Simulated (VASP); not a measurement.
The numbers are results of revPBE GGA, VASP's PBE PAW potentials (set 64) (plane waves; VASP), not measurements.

A VASP calculation is set up with these files.

### INCAR
```
ALGO  =  Normal
EDIFF  =  1E-6
ENCUT  =  150
GGA  =  RE
ISIF  =  2
ISMEAR  =  0
ISPIN  =  2
LASPH  =  T
LCHARG  =  F
LMAXMIX  =  6
LORBIT  =  11
LREAL  =  F
LWAVE  =  F
NELM  =  100
PREC  =  Accurate
SIGMA  =  0.136
SYSTEM  =  Tb
```

### POSCAR
```
Tb
1
    3.6724800000     0.0000000000     0.0000000000
   -1.8362400000     3.1804610000     0.0000000000
    0.0000000000     0.0000000000     5.6014300000
Tb
2
Direct
  0.3306770000   0.6694260000   0.2514760000
  0.6693230000   0.3305740000   0.7485240000
```

**KPOINTS**
```
Automatic mesh
0
Gamma
4 4 4
0 0 0
```

POTCAR, in this order: Tb (PBE.64 set). Program: vasp_std. The INCAR's line for the spin-polarised start is left out here.

What VASP printed:

File OSZICAR:
```
...
DAV:  12    -0.121572525588E+02    0.20625E+01   -0.93136E-01  4587   0.664E+00    0.460E+01
DAV:  13    -0.134258158593E+02   -0.12686E+01   -0.42245E-01  4467   0.333E+00    0.574E+01
DAV:  14    -0.130156181090E+02    0.41020E+00   -0.19446E-01  4636   0.222E+00    0.602E+01
DAV:  15    -0.128404867729E+02    0.17513E+00   -0.50590E-02  4697   0.160E+00    0.600E+01
DAV:  16    -0.129870148672E+02   -0.14653E+00   -0.32001E-02  4760   0.128E+00    0.594E+01
DAV:  17    -0.125960479663E+02    0.39097E+00   -0.68648E-02  4758   0.133E+00    0.587E+01
DAV:  18    -0.117181964887E+02    0.87785E+00   -0.22342E-01  4818   0.265E+00    0.514E+01
DAV:  19    -0.121186270318E+02   -0.40043E+00   -0.10613E-01  4550   0.210E+00    0.495E+01
DAV:  20    -0.126522943839E+02   -0.53367E+00   -0.10993E-01  4681   0.146E+00    0.474E+01
DAV:  21    -0.128193584174E+02   -0.16706E+00   -0.51518E-02  5045   0.147E+00    0.467E+01
DAV:  22    -0.125362472910E+02    0.28311E+00   -0.15598E-01  4452   0.275E+00    0.401E+01
DAV:  23    -0.127730012401E+02   -0.23675E+00   -0.22477E-01  4517   0.373E+00    0.394E+01
DAV:  24    -0.128338819629E+02   -0.60881E-01   -0.13186E-01  4581   0.177E+00    0.383E+01
DAV:  25    -0.128598312421E+02   -0.25949E-01   -0.11499E-01  4756   0.140E+00    0.375E+01
DAV:  26    -0.129107617131E+02   -0.50930E-01   -0.72824E-02  4484   0.982E-01    0.363E+01
DAV:  27    -0.132056299491E+02   -0.29487E+00   -0.18884E-01  4373   0.256E+00    0.391E+01
DAV:  28    -0.133235279295E+02   -0.11790E+00   -0.56171E-01  4536   0.299E+00    0.360E+01
DAV:  29    -0.132956295237E+02    0.27898E-01   -0.18325E-01  4469   0.210E+00    0.358E+01
DAV:  30    -0.133516790479E+02   -0.56050E-01   -0.10367E-01  4553   0.190E+00    0.377E+01
DAV:  31    -0.133424849660E+02    0.91941E-02   -0.34235E-02  4837   0.146E+00    0.363E+01
DAV:  32    -0.133280693779E+02    0.14416E-01   -0.13776E-02  5121   0.102E+00    0.344E+01
DAV:  33    -0.133202504955E+02    0.78189E-02   -0.61421E-03  4933   0.431E-01    0.344E+01
DAV:  34    -0.133376274815E+02   -0.17377E-01   -0.18108E-02  4690   0.174E+00    0.293E+01
DAV:  35    -0.132969020875E+02    0.40725E-01   -0.10395E-01  4680   0.270E+00    0.210E+01
DAV:  36    -0.133484888073E+02   -0.51587E-01   -0.46243E-02  4594   0.135E+00    0.216E+01
DAV:  37    -0.134591285477E+02   -0.11064E+00   -0.10100E-01  4345   0.222E+00    0.282E+01
DAV:  38    -0.134046560060E+02    0.54473E-01   -0.57898E-02  4522   0.128E+00    0.314E+01
DAV:  39    -0.132589929168E+02    0.14566E+00   -0.29019E-02  4631   0.806E-01    0.336E+01
DAV:  40    -0.131497433495E+02    0.10925E+00   -0.16901E-02  5105   0.690E-01    0.353E+01
DAV:  41    -0.130560908196E+02    0.93653E-01   -0.15685E-02  4668   0.842E-01    0.363E+01
DAV:  42    -0.130231860116E+02    0.32905E-01   -0.21280E-03  4674   0.467E-01    0.354E+01
DAV:  43    -0.129790885947E+02    0.44097E-01   -0.50446E-03  4446   0.387E-01    0.364E+01
DAV:  44    -0.126612176957E+02    0.31787E+00   -0.26361E-01  4399   0.238E+00    0.426E+01
DAV:  45    -0.125180549184E+02    0.14316E+00   -0.26858E-02  4626   0.597E-01    0.437E+01
DAV:  46    -0.125007719115E+02    0.17283E-01   -0.49297E-03  4388   0.445E-01    0.434E+01
DAV:  47    -0.127374073112E+02   -0.23664E+00   -0.10496E-01  4350   0.148E+00    0.402E+01
DAV:  48    -0.127433203811E+02   -0.59131E-02   -0.11736E-02  4546   0.711E-01    0.388E+01
DAV:  49    -0.128699148712E+02   -0.12659E+00   -0.28952E-02  4409   0.109E+00    0.359E+01
DAV:  50    -0.129555517601E+02   -0.85637E-01   -0.68478E-03  4442   0.372E-01    0.354E+01
DAV:  51    -0.129556344636E+02   -0.82704E-04   -0.68631E-03  4419   0.717E-01    0.362E+01
DAV:  52    -0.129262588870E+02    0.29376E-01   -0.99332E-03  4589   0.592E-01    0.365E+01
DAV:  53    -0.129393010002E+02   -0.13042E-01   -0.28931E-03  4671   0.284E-01    0.369E+01
DAV:  54    -0.129582575234E+02   -0.18957E-01   -0.28006E-03  4696   0.240E-01    0.371E+01
DAV:  55    -0.129320336908E+02    0.26224E-01   -0.53283E-03  4408   0.345E-01    0.378E+01
DAV:  56    -0.128752602013E+02    0.56773E-01   -0.11420E-02  4346   0.685E-01    0.390E+01
DAV:  57    -0.128542094326E+02    0.21051E-01   -0.27310E-03  4339   0.322E-01    0.388E+01
DAV:  58    -0.127979904535E+02    0.56219E-01   -0.11676E-02  4257   0.387E-01    0.388E+01
DAV:  59    -0.128935852171E+02   -0.95595E-01   -0.27598E-02  4234   0.588E-01    0.393E+01
DAV:  60    -0.128334962568E+02    0.60089E-01   -0.86776E-03  4239   0.339E-01    0.391E+01
DAV:  61    -0.131790035281E+02   -0.34551E+00   -0.30664E-01  4316   0.292E+00    0.323E+01
DAV:  62    -0.131480193139E+02    0.30984E-01   -0.58693E-02  4242   0.123E+00    0.326E+01
DAV:  63    -0.127897440292E+02    0.35828E+00   -0.57772E-01  4226   0.252E+00    0.370E+01
DAV:  64    -0.122974340529E+02    0.49231E+00   -0.30249E-01  4517   0.201E+00    0.411E+01
DAV:  65    -0.121919513240E+02    0.10548E+00   -0.21758E-02  4789   0.672E-01    0.417E+01
DAV:  66    -0.315698944795E+01    0.90350E+01   -0.14214E+01  4194   0.149E+01    0.547E+01
DAV:  67    -0.412847995087E+01   -0.97149E+00   -0.65924E-01  4829   0.588E+00    0.529E+01
DAV:  68    -0.235643893951E+01    0.17720E+01   -0.20326E-01  4683   0.180E+00    0.549E+01
DAV:  69    -0.336882016644E+01   -0.10124E+01   -0.55249E-02  4669   0.146E+00    0.542E+01
DAV:  70    -0.569257528174E+01   -0.23238E+01   -0.19738E-01  4246   0.212E+00    0.545E+01
DAV:  71    -0.843977576986E+01   -0.27472E+01   -0.79296E-01  4471   0.602E+00    0.526E+01
DAV:  72    -0.926201739315E+01   -0.82224E+00   -0.16891E-01  4895   0.180E+00    0.533E+01
DAV:  73    -0.106289901102E+02   -0.13670E+01   -0.30679E-01  4548   0.230E+00    0.538E+01
DAV:  74    -0.103936671584E+02    0.23532E+00   -0.34059E-02  4721   0.765E-01    0.541E+01
DAV:  75    -0.104139264586E+02   -0.20259E-01   -0.43362E-03  5105   0.248E-01    0.544E+01
DAV:  76    -0.644865849037E+01    0.39653E+01   -0.20937E+00  4196   0.690E+00    0.591E+01
DAV:  77    -0.525435493727E+01    0.11943E+01   -0.18341E-01  4975   0.198E+00    0.604E+01
DAV:  78    -0.555007517076E+01   -0.29572E+00   -0.19458E-02  4646   0.102E+00    0.614E+01
DAV:  79    -0.553255048345E+01    0.17525E-01   -0.42775E-03  4775   0.280E-01    0.616E+01
DAV:  80    -0.551582865800E+01    0.16722E-01   -0.25909E-03  4644   0.165E-01    0.617E+01
DAV:  81    -0.118644198118E+02   -0.63486E+01   -0.23294E+01  4221   0.206E+01    0.591E+01
DAV:  82    -0.127103937088E+02   -0.84597E+00   -0.17671E+00  4895   0.510E+00    0.488E+01
DAV:  83    -0.129045610815E+02   -0.19417E+00   -0.15752E-01  4997   0.150E+00    0.440E+01
DAV:  84    -0.129276024457E+02   -0.23041E-01   -0.96589E-02  5077   0.162E+00    0.427E+01
DAV:  85    -0.129376665438E+02   -0.10064E-01   -0.61954E-02  5145   0.920E-01    0.409E+01
DAV:  86    -0.129440577415E+02   -0.63912E-02   -0.34618E-01  4385   0.410E+00    0.288E+01
DAV:  87    -0.131193401237E+02   -0.17528E+00   -0.39836E-01  4360   0.279E+00    0.226E+01
DAV:  88    -0.132510807573E+02   -0.13174E+00   -0.51149E-01  4381   0.319E+00    0.142E+01
DAV:  89    -0.133723111673E+02   -0.12123E+00   -0.11588E-01  4593   0.175E+00    0.114E+01
DAV:  90    -0.134141021580E+02   -0.41791E-01   -0.24147E-02  4544   0.103E+00    0.113E+01
DAV:  91    -0.134484029070E+02   -0.34301E-01   -0.12800E-01  4201   0.164E+00    0.128E+01
DAV:  92    -0.134295261479E+02    0.18877E-01   -0.17394E-02  4611   0.949E-01    0.142E+01
DAV:  93    -0.134153943350E+02    0.14132E-01   -0.52217E-03  4724   0.360E-01    0.152E+01
DAV:  94    -0.133763941378E+02    0.39000E-01   -0.38022E-02  4401   0.167E+00    0.187E+01
DAV:  95    -0.133332632775E+02    0.43131E-01   -0.28698E-02  4286   0.121E+00    0.226E+01
DAV:  96    -0.133490199512E+02   -0.15757E-01   -0.35967E-02  4491   0.211E+00    0.208E+01
DAV:  97    -0.133603624213E+02   -0.11342E-01   -0.19549E-02  4332   0.963E-01    0.213E+01
DAV:  98    -0.133551297021E+02    0.52327E-02   -0.66443E-03  5037   0.601E-01    0.217E+01
DAV:  99    -0.133418370695E+02    0.13293E-01   -0.15534E-02  4352   0.788E-01    0.250E+01
DAV: 100    -0.133251550574E+02    0.16682E-01   -0.50137E-03  4819   0.490E-01
   1 F= -.13325155E+02 E0= -.13275656E+02  d E =-.989987E-01  mag=    11.7781
```

### OUTCAR
```
------------------------ aborting loop EDIFF was not reached (unconverged)  ----------------------------
  FORCE on cell =-STRESS in cart. coord.  units (eV):
  Direction    XX          YY          ZZ          XY          YZ          ZX
  --------------------------------------------------------------------------------------
  Total      -49.8225031    -49.5766166    -51.8811172     -0.8690370     -0.3504116      0.8504199
  in kB    -1220.0782865  -1214.0568949  -1270.4906547    -21.2814118     -8.5810549     20.8255071
  external PRESSURE =   -1234.8752787 kB  Pullay stress =       0.0000000 kB
  volume of cell :       65.43
      direct lattice vectors                 reciprocal lattice vectors
     3.672480000  0.000000000  0.000000000     0.272295560  0.157209914  0.000000000
    -1.836240000  3.180461000  0.000000000     0.000000000  0.314419828  0.000000000
     0.000000000  0.000000000  5.601430000     0.000000000  0.000000000  0.178525841
 POSITION                                       TOTAL-FORCE (eV/Angst)
 -----------------------------------------------------------------------------------
     -0.01482      2.12908      1.40863        -0.009281      0.008316     -0.079986
      1.85106      1.05138      4.19280         0.009281     -0.008316      0.079986
 -----------------------------------------------------------------------------------
    total drift:                                0.000000     -0.000000      0.000000
  FREE ENERGIE OF THE ION-ELECTRON SYSTEM (eV)
  ---------------------------------------------------
  free  energy   TOTEN  =       -13.3251550574 eV

  energy  without entropy=      -13.2261563089  energy(sigma->0) =      -13.27565568

 total charge

# of ion       s       p       d       f       tot
--------------------------------------------------
    1        2.036   6.761   0.446   8.431  17.675
    2        2.036   6.761   0.446   8.431  17.675
--------------------------------------------------
tot          4.072  13.522   0.893  16.862  35.349

 magnetization (x)

# of ion       s       p       d       f       tot
--------------------------------------------------
    1        0.000  -0.002   0.115   5.341   5.455
    2        0.000  -0.002   0.115   5.341   5.455
--------------------------------------------------
tot          0.001  -0.003   0.229  10.682  10.909
```
(Selected blocks of OUTCAR.)

### stdout
```
...
DAV:  81    -0.118644198118E+02   -0.63486E+01   -0.23294E+01  4221   0.206E+01    0.591E+01
DAV:  82    -0.127103937088E+02   -0.84597E+00   -0.17671E+00  4895   0.510E+00    0.488E+01
DAV:  83    -0.129045610815E+02   -0.19417E+00   -0.15752E-01  4997   0.150E+00    0.440E+01
DAV:  84    -0.129276024457E+02   -0.23041E-01   -0.96589E-02  5077   0.162E+00    0.427E+01
DAV:  85    -0.129376665438E+02   -0.10064E-01   -0.61954E-02  5145   0.920E-01    0.409E+01
DAV:  86    -0.129440577415E+02   -0.63912E-02   -0.34618E-01  4385   0.410E+00    0.288E+01
DAV:  87    -0.131193401237E+02   -0.17528E+00   -0.39836E-01  4360   0.279E+00    0.226E+01
DAV:  88    -0.132510807573E+02   -0.13174E+00   -0.51149E-01  4381   0.319E+00    0.142E+01
DAV:  89    -0.133723111673E+02   -0.12123E+00   -0.11588E-01  4593   0.175E+00    0.114E+01
DAV:  90    -0.134141021580E+02   -0.41791E-01   -0.24147E-02  4544   0.103E+00    0.113E+01
DAV:  91    -0.134484029070E+02   -0.34301E-01   -0.12800E-01  4201   0.164E+00    0.128E+01
DAV:  92    -0.134295261479E+02    0.18877E-01   -0.17394E-02  4611   0.949E-01    0.142E+01
DAV:  93    -0.134153943350E+02    0.14132E-01   -0.52217E-03  4724   0.360E-01    0.152E+01
DAV:  94    -0.133763941378E+02    0.39000E-01   -0.38022E-02  4401   0.167E+00    0.187E+01
DAV:  95    -0.133332632775E+02    0.43131E-01   -0.28698E-02  4286   0.121E+00    0.226E+01
DAV:  96    -0.133490199512E+02   -0.15757E-01   -0.35967E-02  4491   0.211E+00    0.208E+01
DAV:  97    -0.133603624213E+02   -0.11342E-01   -0.19549E-02  4332   0.963E-01    0.213E+01
DAV:  98    -0.133551297021E+02    0.52327E-02   -0.66443E-03  5037   0.601E-01    0.217E+01
DAV:  99    -0.133418370695E+02    0.13293E-01   -0.15534E-02  4352   0.788E-01    0.250E+01
DAV: 100    -0.133251550574E+02    0.16682E-01   -0.50137E-03  4819   0.490E-01

 -----------------------------------------------------------------------------
|                                                                             |
|           W    W    AA    RRRRR   N    N  II  N    N   GGGG   !!!           |
|           W    W   A  A   R    R  NN   N  II  NN   N  G    G  !!!           |
|           W    W  A    A  R    R  N N  N  II  N N  N  G       !!!           |
|           W WW W  AAAAAA  RRRRR   N  N N  II  N  N N  G  GGG   !            |
|           WW  WW  A    A  R   R   N   NN  II  N   NN  G    G                |
|           W    W  A    A  R    R  N    N  II  N    N   GGGG   !!!           |
|                                                                             |
|     The electronic self-consistency was not achieved in the given           |
|     number of steps (NELM). The forces and other quantities evaluated       |
|     might not be reliable so examine the results carefully. If you find     |
|     spurious results, we suggest increasing NELM, if you were close to      |
|     convergence or switching to a different ALGO or adjusting the           |
|     density mixing parameters otherwise.                                    |
|                                                                             |
 -----------------------------------------------------------------------------

   1 F= -.13325155E+02 E0= -.13275656E+02  d E =-.989987E-01  mag=    11.7781
```

Convergence was not reached in 100 steps, so the last energy, moment, forces and stress are not those of a self-consistent state.

At this cut-off the stress carries a Pulay error, which pulls relaxed volumes low.  The run has a spin-polarised start.

The cell comes from a computed database's hexagonal Tb entry, with the atoms slightly displaced from their ideal sites; how it stands against other phases isn't given here. The cell was not relaxed at this level. The k-mesh is coarse (spacing up to 0.49 per Å, 2π included), so the numbers may not be converged in it. The run is one of a series of settings (ENCUT = 150, ISMEAR = 0, SIGMA = 0.136, KPOINTS 4×4×4 Γ-centred mesh against the base run), some of them coarse on purpose.
